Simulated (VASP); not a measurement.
Data:

```yaml
crystal:
  lattice:
    - [6.46587, 0.00000, 0.00000]
    - [-3.23293, 5.59961, 0.00000]
    - [0.00000, 0.00000, 3.97427]
  atoms:
    - { symbol: Tl, position: [0.50000, 0.00000, 0.00000] }
    - { symbol: Tl, position: [0.50000, 0.50000, 0.00000] }
    - { symbol: Tl, position: [0.00000, 0.50000, 0.00000] }
    - { symbol: Pt, position: [0.00000, 0.00000, 0.00000] }
    - { symbol: Pt, position: [0.33333, 0.66667, 0.50000] }
    - { symbol: Pt, position: [0.66667, 0.33333, 0.50000] }
```

Method: r2SCAN meta-GGA, VASP's PBE PAW potentials (set 64) (plane waves; VASP). Numerical set-up: 400 eV cut-off, 6×6×9 Γ-centred mesh, tetrahedra with Blöchl corrections, potentials Tl_d Pt.

Unless said otherwise, spin-orbit coupling is left out, though it shifts the bands of the heavy elements here.

Problem. Tabulate the total density of states (states/eV per cell) against energy (eV; zero at the valence-band maximum or, without a gap, the Fermi level).

Solution. 
(E (eV), DOS (states/eV)): (-9.92, 0.44); (-9.34, 1.38); (-8.77, 0.94); (-8.31, 1.76); (-7.73, 1.35); (-7.16, 0.99); (-6.58, 1.85); (-6.01, 2.24); (-5.43, 0.05); (-4.86, 0.61); (-4.40, 3.46); (-3.82, 3.43); (-3.25, 19.6); (-2.67, 6.90); (-2.10, 13.3); (-1.64, 8.75); (-1.06, 12.3); (-0.49, 3.75); (0.09, 3.51); (0.66, 1.20); (1.24, 2.44); (1.81, 2.01); (2.27, 1.97); (2.84, 2.10); (3.42, 2.14)
Within 2 eV below the Fermi level the largest weight inside VASP's projection spheres is Pt d.

The structure started from a TlPt entry (P6/mmm) of the Crystallography Open Database, but is best read as a hypothetical cell: Tl sits on the kagome sites, which the transition metal holds in the CoSn type. Relaxation at fixed symmetry took a from 5.61 to 6.47 Å and c from 4.64 to 3.97 Å (volume +14 %), far from the measured cell. The electron count is odd and the run is not spin-polarised, which forces a metal.
